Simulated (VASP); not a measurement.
# NaTlPd2 (P6_3/mmc) in VASP: a series of runs

The runs below take NaTlPd2 through single point, with r2SCAN.

All numbers are computed with VASP 6.6.1; they aren't measurements. Logs are shortened: lines on timing, memory, paths and dates and some standing lists are left out, and cuts for length are marked.

### 1 The cell of the first run

It takes space group P6_3/mmc (No. 194, hexagonal). Conventional cell: a = 3.290 Å, b = 3.290 Å, c = 14.724 Å, α = 90.00°, β = 90.00°, γ = 120.00°. Na (site symmetry -6m2) has 6 Pd at 3.07 Å and 6 Na at 3.29 Å and 6 Tl at 4.14 Å within 4.2 Å. Within 3.0 Å of Tl (site symmetry -3m) lie 6 Pd at 2.28 Å. Pd (site symmetry 3m) has 3 Tl at 2.28 Å and 3 Na at 3.07 Å and 9 Pd at 3.17 to 3.29 Å within 3.3 Å.

### 2 Single point, r2SCAN

File POSCAR:

```
NaTlPd2
1.0
    3.2899493940      0.0000000000      0.0000000000
   -1.6449746970      2.8491797523      0.0000000000
    0.0000000000      0.0000000000     14.7242490361
Na Tl Pd
2 2 4
Direct
    0.3333333333      0.6666666667      0.7500000000
    0.6666666667      0.3333333333      0.2500000000
    0.0000000000      0.0000000000      0.5000000000
    0.0000000000      0.0000000000      0.0000000000
    0.3333333333      0.6666666667      0.4140000000
    0.6666666667      0.3333333333      0.9140000000
    0.6666666667      0.3333333333      0.5860000000
    0.3333333333      0.6666666667      0.0860000000
```

File INCAR.step1:

```
SYSTEM = NaTlPd2
PREC = Accurate
ENCUT = 520
ISMEAR = 0
SIGMA = 0.1
LREAL = .False.
LASPH = .True.
NELM = 60
NBANDS = 50
GGA = PE
ALGO = Normal
EDIFF = 1E-4
LWAVE = .True.
LCHARG = .False.
```

File INCAR.step2:

```
SYSTEM = NaTlPd2
PREC = Accurate
ENCUT = 520
EDIFF = 1E-6
ISMEAR = 0
SIGMA = 0.1
LREAL = .False.
LASPH = .True.
NELM = 60
ALGO = Normal
ISIF = 2
LWAVE = .False.
LCHARG = .False.
METAGGA = R2SCAN
LMIXTAU = .True.
NBANDS = 50
ISTART = 1
```

File KPOINTS:

```
Automatic mesh
0
Gamma
  6 6 2
  0 0 0
```

Potentials or basis: VASP PAW PBE potentials, release 64 (Na_pv, Tl_d, Pd).

Command:

```bash
$ cat potpaw_PBE.64/Na_pv/POTCAR potpaw_PBE.64/Tl_d/POTCAR potpaw_PBE.64/Pd/POTCAR > POTCAR
$ cp INCAR.step1 INCAR
$ mpirun -np 1 vasp_std > vasp.out
$ cp INCAR.step2 INCAR
$ mpirun -np 1 vasp_std > vasp.out
```

OUTCAR:

```text
SYSTEM = NaTlPd2
   PREC = Accurate
   ENCUT = 520
   EDIFF = 1E-6
   ISMEAR = 0
   LREAL = .False.
   LASPH = .True.
   NELM = 60
   ISIF = 2
   METAGGA = R2SCAN
   ISTART = 1

 ion  position               nearest neighbor table
   1  0.333  0.667  0.750-   6 3.07   7 3.07   6 3.07   7 3.07   6 3.07   7 3.07
   2  0.667  0.333  0.250-   5 3.07   8 3.07   5 3.07   8 3.07   5 3.07   8 3.07
   3  0.000  0.000  0.500-   5 2.28   7 2.28   5 2.28   7 2.28   7 2.28   5 2.28
   4  0.000  0.000  0.000-   6 2.28   8 2.28   8 2.28   6 2.28   6 2.28   8 2.28
   5  0.333  0.667  0.414-   3 2.28   3 2.28   3 2.28   2 3.07   2 3.07   2 3.07   7 3.17   7 3.17
                             7 3.17
   6  0.667  0.333  0.914-   4 2.28   4 2.28   4 2.28   1 3.07   1 3.07   1 3.07   8 3.17   8 3.17
                             8 3.17
   7  0.667  0.333  0.586-   3 2.28   3 2.28   3 2.28   1 3.07   1 3.07   1 3.07   5 3.17   5 3.17
                             5 3.17
   8  0.333  0.667  0.086-   4 2.28   4 2.28   4 2.28   2 3.07   2 3.07   2 3.07   6 3.17   6 3.17
                             6 3.17

  LATTYP: Found a hexagonal cell.
 ALAT       =     3.2899493940
 C/A-ratio  =     4.4755244755

  Lattice vectors:

 A1 = (   3.2899493940,   0.0000000000,   0.0000000000)
 A2 = (  -1.6449746970,   2.8491797523,   0.0000000000)
 A3 = (   0.0000000000,   0.0000000000,  14.7242490361)

Analysis of symmetry for initial positions (statically):
=====================================================================
 Subroutine PRICEL returns:
 Original cell was already a primitive cell.

 Routine SETGRP: Setting up the symmetry group for a
 hexagonal supercell.

 Subroutine GETGRP returns: Found 24 space group operations
 (whereof 12 operations were pure point group operations)
 out of a pool of 24 trial point group operations.

The static configuration has the point symmetry D_3d.
 The point group associated with its full space group is D_6h.

Analysis of symmetry for dynamics (positions and initial velocities):
=====================================================================
 Subroutine PRICEL returns:
 Original cell was already a primitive cell.

 Routine SETGRP: Setting up the symmetry group for a
 hexagonal supercell.

 Subroutine GETGRP returns: Found 24 space group operations
 (whereof 12 operations were pure point group operations)
 out of a pool of 24 trial point group operations.

The dynamic configuration has the point symmetry D_3d.
 The point group associated with its full space group is D_6h.

 Subroutine INISYM returns: Found 24 space group operations
 (whereof 12 operations are pure point group operations),
 and found     1 'primitive' translations

----------------------------------------------------------------------------------------

                                     Primitive cell

  volume of cell :     138.0201

  direct lattice vectors                    reciprocal lattice vectors
     3.289949394  0.000000000  0.000000000     0.303956043  0.175489103  0.000000000
    -1.644974697  2.849179752  0.000000000     0.000000000  0.350978207  0.000000000
     0.000000000  0.000000000 14.724249036     0.000000000  0.000000000  0.067915178

  length of vectors
     3.289949394  3.289949394 14.724249036     0.350978207  0.350978207  0.067915178

  position of ions in fractional coordinates (direct lattice)
     0.333333333  0.666666667  0.750000000
     0.666666667  0.333333333  0.250000000
     0.000000000  0.000000000  0.500000000
     0.000000000  0.000000000  0.000000000
     0.333333333  0.666666667  0.414000000
     0.666666667  0.333333333  0.914000000
     0.666666667  0.333333333  0.586000000
     0.333333333  0.666666667  0.086000000

  ion indices of the primitive-cell ions
   primitive index   ion index
                 1           1
                 2           2
                 3           3
                 4           4
                 5           5
                 6           6
                 7           7
                 8           8

----------------------------------------------------------------------------------------

 KPOINTS: Automatic mesh

Automatic generation of k-mesh.
 Grid dimensions read from file:
 generate k-points for:    6    6    2

 Generating k-lattice:

  Cartesian coordinates                     Fractional coordinates (reciprocal lattice)
     0.050659341  0.029248184  0.000000000     0.166666667  0.000000000  0.000000000
     0.000000000  0.058496368  0.000000000     0.000000000  0.166666667  0.000000000
     0.000000000  0.000000000  0.033957589     0.000000000  0.000000000  0.500000000

  Length of vectors
     0.058496368  0.058496368  0.033957589

  Shift w.r.t. Gamma in fractional coordinates (k-lattice)
     0.000000000  0.000000000  0.000000000

 Subroutine IBZKPT returns following result:
 ===========================================

 Found     14 irreducible k-points:

 Following reciprocal coordinates:
            Coordinates               Weight
  0.000000  0.000000  0.000000      1.000000
  0.166667  0.000000  0.000000      6.000000
  0.333333 -0.000000  0.000000      6.000000
  0.500000 -0.000000  0.000000      3.000000
  0.166667  0.166667  0.000000      6.000000
  0.333333  0.166667  0.000000     12.000000
  0.333333  0.333333  0.000000      2.000000
  0.000000  0.000000  0.500000      1.000000
  0.166667  0.000000  0.500000      6.000000
  0.333333 -0.000000  0.500000      6.000000
  0.500000 -0.000000  0.500000      3.000000
  0.166667  0.166667  0.500000      6.000000
  0.333333  0.166667  0.500000     12.000000
  0.333333  0.333333  0.500000      2.000000
   k-points           NKPTS =     14   k-points in BZ     NKDIM =     14   number of bands    NBANDS=     50
   number of dos      NEDOS =    301   number of ions     NIONS =      8
   total plane-waves  NPLWV =  64512
   dimension x,y,z NGX =    24 NGY =   24 NGZ =  112
   dimension x,y,z NGXF=    48 NGYF=   48 NGZF=  224
   ions per type =               2   2   4
   NGX,Y,Z   is equivalent  to a cutoff of  12.13, 12.13, 12.65 a.u.
   NGXF,Y,Z  is equivalent  to a cutoff of  24.26, 24.26, 25.29 a.u.
 SYSTEM =  NaTlPd2
   PREC   = accura    normal or accurate (medium, high low for compatibility)
   ISTART =      1    job   : 0-new  1-cont  2-samecut
   ICHARG =      0    charge: 1-file 2-atom 10-const
   ISPIN  =      1    spin polarized calculation?
   LNONCOLLINEAR =      F non collinear calculations
   LSORBIT =      F    spin-orbit coupling
   LASPH  =      T    aspherical Exc in radial PAW
   ENCUT  =  520.0 eV  38.22 Ry    6.18 a.u.   6.12  6.12 27.38*2*pi/ulx,y,z
   NELM   =     60;   NELMIN=  2; NELMDL=  0     # of ELM steps
   EDIFF  = 0.1E-05   stopping-criterion for ELM
   LREAL  =      F    real-space projection
   EDIFFG = 0.1E-04   stopping-criterion for IOM
   NSW    =      0    number of steps for IOM
   IBRION =     -1    ionic relax: 0-MD 1-quasi-New 2-CG
   NFREE  =      0    steps in history (QN), initial steepest desc. (CG)
   ISIF   =      2    stress and relaxation
   ISYM   =      2    0-nonsym 1-usesym 2-fastsym
   POTIM  = 0.5000    time-step for ionic-motion
   TEBEG  =    0.0;   TEEND  =   0.0 temperature during run
   PSTRESS=    0.0 pullay stress
   NELECT =      80.0000    total number of electrons
   NUPDOWN=      -1.0000    fix difference up-down
   EMIN   =  10.00;   EMAX   =-10.00  energy-range for DOS
   EFERMI =   0.00;   METHOD = LEGACY
   ISMEAR =     0;   SIGMA  =   0.10  broadening in eV -4-tet -1-fermi 0-gaus
   EFERMI_NEDOS =   21; number of points for ismear=-14 and -15
   IALGO  =     38    algorithm
   IMIX   =      4    mixing-type and parameters
     AMIX     =   0.40;   BMIX     =  1.00
     AMIX_MAG =   1.60;   BMIX_MAG =  1.00
  volume/ion in A,a.u.               =      17.25       116.43
  Fermi-wavevector in a.u.,A,eV,Ry     =   1.364973  2.579425 25.349715  1.863152
  Thomas-Fermi vector in A             =   2.491242
   LORBIT       =      0    0 simple, 1 ext, 2 COOP (PROOUT), +10 PAW based schemes
   METAGGA = R2SCAN    functional components
   LHFCALC =     F    Hartree Fock is set to
   AEXX    =    0.0000 exact exchange contribution
   IVDW    =     0    specifies the selected vdW correction
   LEPSILON=     F    determine dielectric tensor
   LRPA    =     F    only Hartree local field effects (RPA)
 non-spin polarized calculation
 Gauss-broadening in eV      SIGMA  =   0.10
  energy-cutoff  :      520.00
  volume of cell :      138.02
 maximum number of plane-waves:      3744
   NGX = 13   NGY = 13   NGZ = 55

 number of electron      79.9999993 magnetization

 Free energy of the ion-electron system (eV)
  ---------------------------------------------------
  ext. energy  EPLUGINS =         0.00000000
  ---------------------------------------------------
  free energy    TOTEN  =      -193.02639221 eV

  energy without entropy =     -193.01582418  energy(sigma->0) =     -193.02110819

 E-fermi :   8.3078     XC(G=0): -12.0534

 val. band max:        8.2697444261   @ k =   0.1667   0.1667   0.0000
 cond. band min:       8.3769213480   @ k =   0.3333   0.1667   0.0000
 fundamental gap:      0.1071769219
 Fermi energy:         8.3077744114

 k-point     1 :       0.0000    0.0000    0.0000
  band No.  band energies     occupation
      1     -16.9142      2.00000
      2     -16.9142      2.00000
      3     -16.9139      2.00000
      4     -16.9139      2.00000
      5     -16.8959      2.00000
      6     -16.8958      2.00000
[... 42 lines left out ...]
     49      20.2310      0.00000
     50      20.2329      0.00000

 k-point     2 :       0.1667    0.0000    0.0000
  band No.  band energies     occupation
      1     -16.9377      2.00000
      2     -16.9376      2.00000
      3     -16.9195      2.00000
      4     -16.9195      2.00000
      5     -16.8919      2.00000
      6     -16.8918      2.00000
[... 628 lines left out ...]
 k-point    14 :       0.3333    0.3333    0.5000
  band No.  band energies     occupation
      1     -16.9797      2.00000
      2     -16.9797      2.00000
      3     -16.9779      2.00000
      4     -16.9779      2.00000
      5     -16.8777      2.00000
      6     -16.8777      2.00000
[... 42 lines left out ...]
     49      13.8956      0.00000
     50      13.8956      0.00000

------------------------ aborting loop because EDIFF is reached ----------------------------------------

  FORCE on cell =-STRESS in cart. coord.  units (eV):
  Direction    XX          YY          ZZ          XY          YZ          ZX
  --------------------------------------------------------------------------------------
  -------------------------------------------------------------------------------------
  Total       62.4239492     62.4239492     55.4083046      0.0000000      0.0000000      0.0000000
  in kB      724.6354922    724.6354921    643.1958338      0.0000000      0.0000000      0.0000000
  external PRESSURE =     697.4889394 kB  Pullay stress =       0.0000000 kB

 VOLUME and BASIS-vectors are now :
 -----------------------------------------------------------------------------
  energy-cutoff  :      520.00
  volume of cell :      138.02
      direct lattice vectors                 reciprocal lattice vectors
     3.289949394  0.000000000  0.000000000     0.303956043  0.175489103  0.000000000
    -1.644974697  2.849179752  0.000000000     0.000000000  0.350978207  0.000000000
     0.000000000  0.000000000 14.724249036     0.000000000  0.000000000  0.067915178

 POSITION                                       TOTAL-FORCE (eV/Angst)
 -----------------------------------------------------------------------------------
     -0.00000      1.89945     11.04319         0.000000      0.000000      0.000000
      1.64497      0.94973      3.68106        -0.000000     -0.000000      0.000000
      0.00000      0.00000      7.36212        -0.000000      0.000000      0.000000
      0.00000      0.00000      0.00000        -0.000000      0.000000      0.000000
     -0.00000      1.89945      6.09584         0.000000      0.000000    -10.688538
      1.64497      0.94973     13.45796        -0.000000      0.000000    -10.688538
      1.64497      0.94973      8.62841        -0.000000      0.000000     10.688538
     -0.00000      1.89945      1.26629         0.000000     -0.000000     10.688538
 -----------------------------------------------------------------------------------
    total drift:                               -0.000000      0.000000      0.000000

  FREE ENERGIE OF THE ION-ELECTRON SYSTEM (eV)
  ---------------------------------------------------
  free  energy   TOTEN  =      -193.0263922082 eV

  energy  without entropy=     -193.0158241793  energy(sigma->0) =     -193.02110819
```

Wall time 4.4 min (1 thread of Intel Xeon Platinum 8259CL at 2.50GHz (Skylake/Cascade Lake), shared host); peak memory 0.3 GiB.

What came out:

- Free energy: -193.0264 eV
- Pressure: 69.7 GPa
- Largest force: 10.689 eV/Å
- Band gap on the k mesh: zero (bands 40 and 41 overlap by 2.21 eV)

Forces in eV/Å, atoms in the order of the input:
```
Na    0.000   0.000   0.000
Na    0.000   0.000   0.000
Tl    0.000   0.000   0.000
Tl    0.000   0.000   0.000
Pd    0.000   0.000 -10.689
Pd    0.000   0.000 -10.689
Pd    0.000   0.000  10.689
Pd    0.000   0.000  10.689
```

Caveat: the k points lie up to 0.37 Å⁻¹ apart, too coarse for converged energies and pressures of a metal; the PAW data sets were made with another functional, which shifts forces and pressure a little; spin-orbit coupling is left out, which moves the levels of the heavy elements.

### 3 Single point, r2SCAN

This run uses another cell than the first one, of 19.39 Å³/atom.

File POSCAR:

```
NaTlPd2
1.0
    3.1465968054      0.0000000000      0.0000000000
   -1.5732984027      2.7250327689      0.0000000000
    0.0000000000      0.0000000000     18.0902814477
Na Tl Pd
2 2 4
Direct
    0.3333333333      0.6666666667      0.7500000000
    0.6666666667      0.3333333333      0.2500000000
    0.0000000000      0.0000000000      0.5000000000
    0.0000000000      0.0000000000      0.0000000000
    0.3333333333      0.6666666667      0.3804914297
    0.6666666667      0.3333333333      0.8804914297
    0.6666666667      0.3333333333      0.6195085703
    0.3333333333      0.6666666667      0.1195085703
```

File INCAR.step1:

```
ALGO     = Normal         # electronic algorithm
EDIFF    = 1E-4           # SCF threshold, eV
ENCUT    = 520            # plane-wave cutoff, eV
GGA      = PE             # functional
ISMEAR   = 0              # smearing method
LASPH    = T              # aspherical terms in the spheres
LCHARG   = F              # write CHGCAR
LREAL    = F              # projectors in reciprocal space
LWAVE    = T              # write WAVECAR
NBANDS   = 50             # bands
NELM     = 80             # most SCF steps
PREC     = Accurate       # precision mode
SIGMA    = 0.1            # smearing width, eV
```

File INCAR.step2:

```
ALGO     = Normal         # electronic algorithm
EDIFF    = 1E-6           # SCF threshold, eV
ENCUT    = 520            # plane-wave cutoff, eV
ISIF     = 2              # what is computed and relaxed
ISMEAR   = 0              # smearing method
ISTART   = 1            
LASPH    = T              # aspherical terms in the spheres
LCHARG   = F              # write CHGCAR
LMIXTAU  = T            
LREAL    = F              # projectors in reciprocal space
LWAVE    = F              # write WAVECAR
METAGGA  = R2SCAN         # meta-GGA
NBANDS   = 50             # bands
NELM     = 80             # most SCF steps
PREC     = Accurate       # precision mode
SIGMA    = 0.1            # smearing width, eV
```

File KPOINTS:

```
k-points
0
Gamma
  6 6 2
```

Potentials or basis: VASP PAW PBE potentials, release 64 (Na_pv, Tl_d, Pd).

Command:

```bash
$ cat potpaw_PBE.64/Na_pv/POTCAR potpaw_PBE.64/Tl_d/POTCAR potpaw_PBE.64/Pd/POTCAR > POTCAR
$ cp INCAR.step1 INCAR
$ mpirun -np 1 vasp_std > vasp.out
$ cp INCAR.step2 INCAR
$ mpirun -np 1 vasp_std > vasp.out
```

Run time: 6.2 min. Hardware: 1 thread of Intel Xeon Platinum 8259CL at 2.50GHz (Skylake/Cascade Lake), shared host; peak memory 0.35 GiB.

It converged, with:

- Free energy: -205.4356 eV
- Pressure: 0.2 GPa
- Largest force: 0.038 eV/Å
- Band gap on the k mesh: zero (bands 40 and 41 overlap by 2.50 eV)

Forces on the atoms (eV/Å):
```
Na   0.000  0.000  0.000
Na   0.000  0.000  0.000
Tl   0.000  0.000  0.000
Tl   0.000  0.000  0.000
Pd   0.000  0.000 -0.038
Pd   0.000  0.000 -0.038
Pd   0.000  0.000  0.038
Pd   0.000  0.000  0.038
```

Stress tensor (GPa, compression positive):
```
0.09 0.00 0.00
0.00 0.09 0.00
0.00 0.00 0.33
```

Levels at points of the mesh, in eV from the Fermi level:
```tsv
k point	band 37	band 38	band 39	band 40	band 41	band 42	band 43	band 44
(0.00, 0.00, 0.00)	-1.78	-1.65	-1.65	-1.64	-1.64	-1.50	-1.10	0.80
(0.50, 0.00, 0.00)	-0.88	-0.87	-0.87	-0.63	0.69	1.03	2.38	2.45
(0.00, 0.00, 0.50)	-1.79	-1.79	-1.64	-1.64	-1.64	-1.64	0.03	0.03
(0.50, 0.00, 0.50)	-0.87	-0.87	-0.77	-0.77	0.85	0.85	2.43	2.43
```

Caveat: the k points lie up to 0.38 Å⁻¹ apart, too coarse for converged energies and pressures of a metal; the PAW data sets were made with another functional, which shifts forces and pressure a little; spin-orbit coupling is left out, which moves the levels of the heavy elements.
